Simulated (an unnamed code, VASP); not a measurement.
# SnTeSe: VASP beside the unnamed code

Aim: how closely do two programs agree when they are given the same cell, functional and k mesh? The cell is taken from a series of runs on this material, whose earlier steps may have relaxed, scaled, displaced or heated it; both programs get it as it stands.

Program: the unnamed code. Level of theory: plane waves, with VASP 6.6.1 beside it; PBE. Results are calculated unless marked as measured.

### Step 1. The starting structure

The cell holds 3 atoms: 1 Sn, 1 Se and 1 Te. Its edges and angles: a = 4.033 Å, b = 4.033 Å, c = 30.000 Å, α = 90.0°, β = 90.0°, γ = 120.0°. Vacuum lies along c.

### Step 2. The unnamed code: zone-centre phonons, PBE

The unnamed code runs on its PAW soft_1 files.

Second derivatives magnify differences that forces hide, and they need a tight electronic threshold.

input.yaml reads:

```yaml
crystal:
  lattice:
    - [4.0325384015, 0.0, 0.0]
    - [-2.0162692007, 3.4922806974, 0.0]
    - [0.0, 0.0, 30.0]
  atoms:
    - { symbol: Sn, position: [0.0, 0.0, 0.3351482658] }
    - { symbol: Se, position: [0.3333333333, 0.6666666667, 0.3868761186] }
    - { symbol: Te, position: [0.6666666667, 0.3333333333, 0.2746422821] }
  periodic: [true, true, false]
kpoints:
  mp_grid: { grid: [12, 12, 1] }
hamiltonian:
  xc: pbe
  pseudopotentials: { kind: paw, paw: { folder: soft_1 } }
scf:
  occupations: { method: methfessel_paxton, width: 0.2 }
output:
  eigenvalues: true
phonons:
  method: dfpt
```

Launch:

```bash
> dft run input.yaml --threads 8 --pin off --max-ram 16384MiB --backend cpu --events-out ev --progress --plain --runs-dir out
```

Numbers of over 12 decimals in the logs are rounded to 6 here.

What it wrote:

```text
Engine: dft, x86_64-unknown-linux-gnu
Pseudopotentials: kind: paw
Pseudopotential: Sn, paw, valence charge 14, recommended cutoff 420 eV (normal), soft_1/Sn.paw
Pseudopotential: Se, paw, valence charge 16, recommended cutoff 420 eV (normal), soft_1/Se.paw
Pseudopotential: Te, paw, valence charge 16, recommended cutoff 420 eV (normal), soft_1/Te.paw
Functional definition: PBE
  parameter kappa = 0.804
  parameter beta = 0.066725
  exchange = pbe_x(kappa = kappa, mu = beta*pi^2/3)
  correlation = pbe_c(beta = beta)
Crystal: 3 atoms, lattice volume = 422.483 Å³
Basis set: ecut = 420 eV, 8309 PW (Γ), exchange–correlation on 54×54×432 points (8 copies of the dense FFT grid, shifted against one another)
Bands: 28, of which v1, the nominal top of the filled ones, is band 23 counted from 1 (22 counted from 0)
Symmetry: 6 space group operations
k-points: 43 of 144 (irreducible under 2 space group operations, time reversal used)
Non-local potential: Sn, projectors of the file, l = 0: 2, l = 1: 2, l = 2: 2, l = 3: 1
Non-local potential: Se, projectors of the file, l = 0: 2, l = 1: 2, l = 2: 3, l = 3: 1
Non-local potential: Te, projectors of the file, l = 0: 2, l = 1: 2, l = 2: 2, l = 3: 1
PAW form: soft (Blöchl's): semilocal exchange-correlation on the pseudo side does not see the compensation charge
PAW one-centre angular grid: Sn, 590 points (default); XC on 64 Gauss nodes
PAW one-centre angular grid: Se, 590 points (default); XC on 64 Gauss nodes
PAW one-centre angular grid: Te, 590 points (default); XC on 64 Gauss nodes
Initial density: superposition of atomic densities (neutral atoms: chi_scale 0, normalization atom)
Initial wavefunctions: pseudopotential atomic-orbital guess
Functional: x = pbe(κ = 0.804, μ = 0.219515), c = pbe(β = 0.066725)
iter 1 solved again at ethr=1.96e-3 eV; its pass at ethr=3.10e-3 eV (dr2=9.02e-1 eV) is discarded
SCF iter   1: F=—  HF=-18474.148662 eV  |F-HF|=—  |Δ(HF+E_count)|=         —  Δρ=1.11e-2  dr2=9.13e-1  ethr=1.96e-3  ⟨swp⟩=1.0  Hψ=9461  notcnv=0
preconditioner: auto → LDOS  [metal: Δε(μ)=0.051 eV  Ē_g=8.945 eV  σ=0.200 eV  W_gap=0.21  n_scr=48 (ndim 8)  ℏωp=7.2 eV  f_vac=0.755  D(μ)=0.90/eV (n_scr^D=4)  β→1.0]
SCF iter   2: F=—  HF=-18474.101733 eV  |F-HF|=—  |Δ(HF+E_count)|=   4.69e-2  S|Δr|=    0.00e0  Δρ=7.35e-3  dr2=1.11e0  ethr=1.96e-3  ⟨swp⟩=4.1  Hψ=3116  notcnv=0  defer=9
SCF iter   3: F=—  HF=-18473.954334 eV  |F-HF|=—  |Δ(HF+E_count)|=   1.47e-1  S|Δr|=    0.00e0  Δρ=1.39e-3  dr2=3.73e-2  ethr=1.96e-3  ⟨swp⟩=3.1  Hψ=2087  notcnv=0  defer=12
SCF iter   4: F=—  HF=-18473.952610 eV  |F-HF|=—  |Δ(HF+E_count)|=   1.72e-3  S|Δr|=    0.00e0  Δρ=5.62e-4  dr2=3.40e-3  ethr=8.11e-5  ⟨swp⟩=3.1  Hψ=2178  notcnv=0  defer=12
SCF iter   5: F=—  HF=-18473.951918 eV  |F-HF|=—  |Δ(HF+E_count)|=   6.91e-4  S|Δr|=    0.00e0  Δρ=1.23e-4  dr2=1.38e-4  ethr=7.39e-6  ⟨swp⟩=2.9  Hψ=1902  notcnv=0  defer=12
SCF iter   6: F=—  HF=-18473.951968 eV  |F-HF|=—  |Δ(HF+E_count)|=   4.96e-5  S|Δr|=    0.00e0  Δρ=4.04e-5  dr2=1.78e-5  ethr=2.99e-7  ⟨swp⟩=3.3  Hψ=2292  notcnv=0  defer=12
SCF iter   7: F=—  HF=-18473.951971 eV  |F-HF|=—  |Δ(HF+E_count)|=   3.35e-6  S|Δr|=    0.00e0  Δρ=1.15e-5  dr2=5.13e-7  ethr=3.87e-8  ⟨swp⟩=3.1  Hψ=1993  notcnv=0  defer=12
SCF iter   8: F=—  HF=-18473.952018 eV  |F-HF|=—  |Δ(HF+E_count)|=   4.65e-5  S|Δr|=    0.00e0  Δρ=3.13e-6  dr2=5.35e-8  ethr=1.11e-9  ⟨swp⟩=3.7  Hψ=2781  notcnv=0  defer=12
SCF iter   9: F=—  HF=-18473.952018 eV  |F-HF|=—  |Δ(HF+E_count)|=   6.49e-9  S|Δr|=    0.00e0  Δρ=1.05e-6  dr2=4.14e-9  ethr=1.16e-10  ⟨swp⟩=2.9  Hψ=2397  notcnv=0  defer=12
SCF iter  10: F=—  HF=-18473.952018 eV  |F-HF|=—  |Δ(HF+E_count)|=   3.44e-8  S|Δr|=    0.00e0  Δρ=2.52e-7  dr2=1.89e-10  ethr=9.00e-12  ⟨swp⟩=3.2  Hψ=2368  notcnv=0  defer=12
SCF iter  11: F=—  HF=-18473.952018 eV  |F-HF|=—  |Δ(HF+E_count)|=   5.76e-9  S|Δr|=    0.00e0  Δρ=5.77e-8  dr2=2.35e-11  ethr=1.00e-12  ⟨swp⟩=2.1  Hψ=1989  notcnv=0  defer=12
SCF iter  12: F=-18473.952018 eV  HF=-18473.952018 eV  |F-HF|=1.27e-10  |Δ(HF+E_count)|=   1.10e-9  S|Δr|=    0.00e0  Δρ=1.18e-8  dr2=7.34e-13  ethr=1.00e-12  ⟨swp⟩=16.1  Hψ=8019  notcnv=0
SCF 1 converged in 12 iterations: F = -18473.952018 eV  dr2 = 7.34e-13
  greatest PAW one-centre occupation: 1.000 electrons in one spin orbital (limit 2), on the Se atom at site 1 (counted from 0), in its partial waves of l = 2
DFPT response loops at Γ: preconditioner auto → none (partly filled bands, converged f_vac=0.759); β = 0.50; Broyden in place of MSR1
SCF converged after 12 iterations
Stability not checked: this state was not tested for a lower state beside it, because cold or Methfessel-Paxton smearing, or corrected tetrahedra, fill the levels in a way that the test cannot read (fill_not_monotonic; see scf.lower_state_search)
Free energy (F): -18473.952018 eV
Harris-Foulkes:  -18473.952018 eV  (|F-HF|=1.27e-10)
Internal energy: -18473.950797 eV  (E = F + TS)
E sigma→0 (E₀):  -18473.951713 eV
Entropy (-TS):   -0.001221 eV (-0.407 meV/atom)
Fermi energy:    -5.314183 eV
--- Per-component energies (eV) ---
  E_band       = -1375.418413
  E_kinetic    = 448.834959
  E_local      = -84148.627116  (includes V_loc(G=0)·N_el)
  E_nonlocal   = -143.400962
  E_hartree    = 41824.083614
  E_xc         = -331.427910
  E_vxc        = -269.932832  (∫ρ·V_xc dr)
  E_paw        = -11172.518840  (= ΣΔE_a)
  E_vpaw       = -910.459744  (= ΣTr[D̂ρ^β])
  E_aug_tail   = 0.000039  (compensation charges beyond the density's cutoff)
  E_ewald      = 35049.105419
  E_smearing   = -0.001221  (= −TS)
  E_closure    = 0.000000  (closes the sum)
  Σ components = -18473.952018   (vs F -18473.952018, Δ=0.00e0)
--- Band table (eV; the first three rows and the last of 43) ---
  k-point 0: bands = [... 19 lower, -6.4817, -6.4817, -5.2956, -5.2956, -4.7062, -2.6852, -1.7774, -1.7774, ... 1 higher]
  k-point 1: bands = [... 19 lower, -6.7669, -6.6150, -5.8092, -5.3277, -4.3153, -2.3589, -1.7958 (-1.7958°), -1.6293, ... 1 higher]
  k-point 2: bands = [... 19 lower, -6.9279, -6.8211, -6.5299, -5.4321, -4.0392, -2.3418, -1.2813 (-1.2813°), -1.1321, ... 1 higher]
  k-point 42: bands = [... 19 lower, -8.7931, -8.0056, -6.8526, -6.1594, -4.3177, -1.5568, -0.7225, -0.3105, ... 1 higher]
  ° read free of the cell's end (the report's vacuum.weakly_bound_levels)
--- Phonons (Γ-DFPT): 6 representative perturbations + reference, on 43 of 144 k-points (Σ response iterations 23) ---
  k mesh reduced under 2 symmetry operations, with k and −k counted as one. Each operation leaves every solved perturbation unchanged. A smaller set is not used because it would not reduce the number of displacements times k-points to solve
  ASR residual: 1.128e-4 → 0.000e0 eV/Å²; symmetrization residual: 3.519e-5 eV/Å²
  ASR residual per site (eV/Å²): 1.13e-4 4.61e-5 3.22e-5
  Γ frequencies (cm⁻¹): 0.00 0.00 0.00 76.80 76.80 111.35 111.35 130.50 204.68
  non-analytic LO–TO correction: not included (Born effective charges unavailable; polar crystals: no LO–TO splitting at Γ)
```

Wall time 40 s (8 threads of AMD EPYC 7B13 (Zen 3), shared host); peak memory 2.3 GiB.

[end of part 1 of 2]

[Lines on the potential files, build, host, timing and source positions are cut from VASP's logs without a mark.]

[Logs are printed without paths, hosts, clocks, repeated set-up lines and the standing remarks that a program may print on its own settings, such as how far it seeks lower states.]

[Hosts, paths, dates, database ids (printed as entryN), source tags and the programs' standing remarks are cut or masked in the printed files.]

[VASP runs that did not converge can be left out without a line of their own.]
